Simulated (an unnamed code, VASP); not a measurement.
## CuF in two plane-wave programs

One calculation is typed for both programs; each brings its own data sets and cutoff. How far apart do they land? The cell is generated by rule, not measured, and may not be a known phase. The cell is taken from a series of runs on this material, whose earlier steps may have relaxed or scaled it; both programs get it as it stands.

Program: the unnamed code. Level of theory: plane waves, with VASP 6.6.1 beside it; single point at PBEsol. Results are calculated unless marked as measured.

The structure was built from a prototype and need not be the compound's stable phase.

## 1. The starting structure

Symmetry: P31m, No. 157, trigonal system. The conventional cell has a = 4.715 Å, b = 4.715 Å, c = 6.470 Å, α = 90.00°, β = 90.00°, γ = 120.00°. Nearest to Cu lie 6 F at 2.08 to 2.35 Å. Nearest to Cu lie 6 F at 2.17 to 2.46 Å. F has 6 Cu at 2.17 to 2.35 Å nearest. Nearest to F lie 6 Cu at 2.08 to 2.46 Å. Nearest to F lie 6 Cu at 2.21 to 2.30 Å. Farther neighbours and most contacts between anions are not listed.

## 2. VASP: single point, PBEsol

With cell and atoms fixed, the geometry can't cause a difference; cores, projectors, grids and the points listed under the comparison can.

Lines of VASP's logs that name or quote its potential files are left out.

Contents of INCAR:

```
SYSTEM = CuF
PREC = Accurate
ENCUT = 600
EDIFF = 1E-06
NELM = 120
ISMEAR = 1
SIGMA = 0.2
LREAL = .FALSE.
ALGO = Normal
GGA = PS
NBANDS = 66
LASPH = .TRUE.
LORBIT = 11
LWAVE = .FALSE.
LCHARG = .FALSE.
ISIF = 2
GGA_COMPAT = .FALSE.
KPAR = 2
```

Contents of POSCAR:

```
CuF
1.0
    4.0836402963     -2.3576853681      0.0000000000
    4.0836355711      2.3576935525      0.0000000000
    0.0000000000      0.0000000000      6.4699573338
Cu F
6 6
Direct
    0.3460859218      0.3205807894      1.0000000000
    0.6539141520      0.6666666743      0.0000000000
    0.0000000369      0.0127525592      1.0000000000
    0.3205808187      0.3460858925      0.5000000000
    0.6794192551      0.6666666743      0.5000000000
    0.0000000369      0.9872474561      0.5000000000
    0.6666667036      0.3333333410      0.2747301325
    0.0000000369      0.6666666743      0.2005406321
    0.3333333702      0.0000000076      0.2747301325
    0.0000000369      0.3333333410      0.7500000000
    0.3333333702      0.6666666743      0.7500000000
    0.6666667036      0.0000000076      0.7500000000
```

Contents of KPOINTS:

```
Automatic mesh
0
Gamma
9 9 6
0 0 0
```

The projector-augmented-wave data sets are Cu and F (PBE family, release 64).

Command:

```
mpirun -np 2 vasp_std
```

Numbers of over 12 decimals in the logs are rounded to 6 here.

The log of the run:

```text
[banner, memory and clock lines left out]
running    2 mpi-ranks, on    1 nodes
 distrk:  each k-point on    1 cores,    2 groups
 distr:  one band on    1 cores,    1 groups

 POSCAR found type information on POSCAR CuF
 POSCAR found :  2 types and      12 ions
|                                                                             |
|               ----> ADVICE to this user running VASP <----                  |
|                                                                             |
|     You enforced a specific xc type in the INCAR file but a different       |
|     [... a line on the potential file left out ...]
|     I HOPE YOU KNOW WHAT YOU ARE DOING!                                     |
|                                                                             |

 LDA part: xc-table for (Slater+PW92), standard interpolation
 POSCAR, INCAR and KPOINTS ok, starting setup
 FFT: planning ... GRIDC
 FFT: planning ... GRID_SOFT
 FFT: planning ... GRID
 WAVECAR not read
 entering main loop
       N       E                     dE             d eps       ncg     rms          rms(c)
DAV:   1     0.164588836550E+04    0.16459E+04   -0.52210E+04  8328   0.294E+03
DAV:   2     0.349616375838E+03   -0.12963E+04   -0.12205E+04  8192   0.711E+02
DAV:   3    -0.707556411836E+01   -0.35669E+03   -0.33690E+03  9170   0.341E+02
DAV:   4    -0.515045061057E+02   -0.44429E+02   -0.42815E+02 12644   0.131E+02
DAV:   5    -0.525893238558E+02   -0.10848E+01   -0.10766E+01 12518   0.265E+01    0.167E+01
DAV:   6    -0.500625697914E+02    0.25268E+01   -0.53340E+01 12096   0.922E+01    0.133E+01
DAV:   7    -0.469654878929E+02    0.30971E+01   -0.13187E+01 11376   0.667E+01    0.403E+00
DAV:   8    -0.470130272670E+02   -0.47539E-01   -0.22740E+00 12824   0.138E+01    0.160E+00
DAV:   9    -0.469964559340E+02    0.16571E-01   -0.34226E-01 11048   0.177E+01    0.151E+00
DAV:  10    -0.469628306150E+02    0.33625E-01   -0.13763E-01 11624   0.101E+01    0.404E-01
DAV:  11    -0.469614635608E+02    0.13671E-02   -0.34665E-02 13064   0.217E+00    0.155E-01
DAV:  12    -0.469616001641E+02   -0.13660E-03   -0.44535E-03 10034   0.788E-01    0.105E-01
DAV:  13    -0.469615014329E+02    0.98731E-04   -0.63370E-04 11800   0.417E-01    0.281E-02
DAV:  14    -0.469615251150E+02   -0.23682E-04   -0.25247E-04 11318   0.159E-01    0.231E-02
DAV:  15    -0.469615179979E+02    0.71171E-05   -0.57640E-05 10928   0.125E-01    0.661E-03
DAV:  16    -0.469615177722E+02    0.22566E-06   -0.98927E-06 11046   0.384E-02
   1 F= -.46961518E+02 E0= -.46972171E+02  d E =0.319582E-01
```

Hardware: 2 MPI ranks of Intel Xeon 6975P-C (Granite Rapids), shared host.

OUTCAR, selected parts (step 2):

```text
ion  position               nearest neighbor table
   1  0.346  0.321  0.000-   8 2.08  12 2.21  10 2.28  11 2.28   3 2.67   3 2.67   2 2.67   2 2.67

  LATTYP: Found a hexagonal cell.
 ALAT       =     4.7153789206
 C/A-ratio  =     1.3720970133

 Subroutine GETGRP returns: Found  6 space group operations
 (whereof  2 operations were pure point group operations)

The static configuration has the point symmetry C_1h.
 The point group associated with its full space group is C_3v.

 Found     62 irreducible k-points:

   k-points           NKPTS =     62   k-points in BZ     NKDIM =     62   number of bands    NBANDS=     66

   dimension x,y,z NGX =    40 NGY =   40 NGZ =   54
   dimension x,y,z NGXF=    80 NGYF=   80 NGZF=  108

   ENCUT  =  600.0 eV  44.10 Ry    6.64 a.u.   9.42  9.42 12.92*2*pi/ulx,y,z

   NELECT =     108.0000    total number of electrons

 k-points in reciprocal lattice and weights: Automatic mesh
   0.00000000  0.00000000  0.00000000       0.002
   0.11111111 -0.00000000  0.00000000       0.012
   0.22222222 -0.00000000  0.00000000       0.012
   0.33333333  0.00000000  0.00000000       0.012
   0.44444444 -0.00000000  0.00000000       0.012
   0.22222222  0.11111111  0.00000000       0.012
   0.33333333  0.11111111  0.00000000       0.025
   0.44444444  0.11111111  0.00000000       0.025
  -0.44444444  0.11111111  0.00000000       0.012
[...]
-0.44444444  0.22222222  0.50000000       0.025
  -0.33333333  0.33333333  0.50000000       0.004

 average (electrostatic) potential at core
       1 -64.7169       2 -64.7169       3 -64.7169       4 -64.7033       5 -64.7033
       6 -64.7033       7 -75.3044       8 -75.4837       9 -75.3044      10 -75.2219
      11 -75.2219      12 -75.2219

 E-fermi :   4.8090

 k-point     1 :       0.0000    0.0000    0.0000
  band No.  band energies     occupation
    ...
     51       4.3612      2.00686
     52       4.5303      2.06402
     53       4.5484      2.06922
     54       4.5736      2.07016
     55       4.5736      2.07016
     56       7.8741     -0.00000
     57      10.0738      0.00000
     58      11.4550      0.00000
     59      11.6529      0.00000
     60      11.7370      0.00000
    ...

 k-point     2 :       0.1111   -0.0000    0.0000
  band No.  band energies     occupation
    ...
     51       4.3714      2.00832
     52       4.4837      2.04367
     53       4.5020      2.05213
     54       4.6163      2.04188
     55       4.6355      2.01067
     56       7.8543     -0.00000
     57      10.2590      0.00000
     58      10.3265      0.00000
     59      10.5297      0.00000
     60      11.2770      0.00000
    ...

 k-point     3 :       0.2222   -0.0000    0.0000
  band No.  band energies     occupation
    ...
     51       4.4012      2.01406
     52       4.4675      2.03645
     53       4.5636      2.07091
     54       4.7021      1.77683
     55       4.7411      1.53981
     56       7.7852     -0.00000
     57       8.9704      0.00000
     58       9.3942      0.00000
     59      10.3118      0.00000
     60      10.8970      0.00000
    ...

  Total        0.8125941      0.8125941      0.8374016      0.0000000     -0.0000000      0.0000000
  in kB       10.4500658     10.4500658     10.7690933      0.0000000     -0.0000000      0.0000000
  external PRESSURE =      10.5564083 kB  Pullay stress =       0.0000000 kB

  energy-cutoff  :      600.00
  volume of cell :      124.58
      direct lattice vectors                 reciprocal lattice vectors
     4.083640296 -2.357685368  0.000000000     0.122440059 -0.212071912  0.000000000
     4.083635571  2.357693552  0.000000000     0.122439634  0.212072157  0.000000000
     0.000000000  0.000000000  6.469957334     0.000000000  0.000000000  0.154560525

 POSITION                                       TOTAL-FORCE (eV/Angst)
 -----------------------------------------------------------------------------------
      2.72243     -0.06013      0.00000         0.000000     -0.350490     -0.174000
      5.39277      0.03007      0.00000        -0.303533      0.175245     -0.174000
      0.05208      0.03007      0.00000         0.303533      0.175245     -0.174000
      2.72243      0.06014      3.23498        -0.000000      0.169169      0.140080
      5.49693     -0.03006      3.23498         0.146504     -0.084584      0.140080
      4.03156      2.32763      3.23498        -0.146504     -0.084584      0.140080
      4.08364     -0.78589      1.77749        -0.000000     -0.000000      0.082215
      2.72242      1.57180      1.29749        -0.000000     -0.000000     -0.076857
      1.36121     -0.78590      1.77749        -0.000000     -0.000000      0.082215
      1.36121      0.78590      4.85247        -0.032374     -0.018691      0.004729
      4.08364      0.78590      4.85247         0.032374     -0.018691      0.004729
      2.72243     -1.57179      4.85247        -0.000000      0.037382      0.004729
 -----------------------------------------------------------------------------------
    total drift:                               -0.000143      0.000594     -0.000490

  FREE ENERGIE OF THE ION-ELECTRON SYSTEM (eV)
  ---------------------------------------------------
  free  energy   TOTEN  =       -46.9615177722 eV

  energy  without entropy=      -46.9934759707  energy(sigma->0) =      -46.97217051

 total charge
# of ion       s       p       d       tot
------------------------------------------
    1        0.260   0.204   9.342   9.805
    2        0.260   0.204   9.342   9.805
    3        0.260   0.204   9.342   9.805
    4        0.258   0.204   9.342   9.804
    5        0.258   0.204   9.342   9.804
    6        0.258   0.204   9.342   9.804
    7        1.744   4.273   0.000   6.017
    8        1.743   4.282   0.000   6.025
    9        1.744   4.273   0.000   6.017
   10        1.745   4.270   0.000   6.015
   11        1.745   4.270   0.000   6.015
   12        1.745   4.270   0.000   6.015
--------------------------------------------------
tot         12.020  26.861  56.051  94.932

[... 3 further parts left out ...]
```

This run has no spin polarisation, although Cu can carry a moment. The PAW data sets were made with PBE, which is usual practice but a small mismatch for other functionals. Oxides and halides of Cu are often magnetic insulators, and a metal at this level, without U or exact exchange, may be an artefact.

(Continued in part 2 of 2.)

[Lines on the potential files, build, host, timing and source positions are cut from VASP's logs without a mark.]

[Logs are printed without paths, hosts, clocks, repeated set-up lines and the standing remarks that a program may print on its own settings, such as how far it seeks lower states.]

[Hosts, paths, dates, database ids (printed as entryN), source tags and the programs' standing remarks are cut or masked in the printed files.]
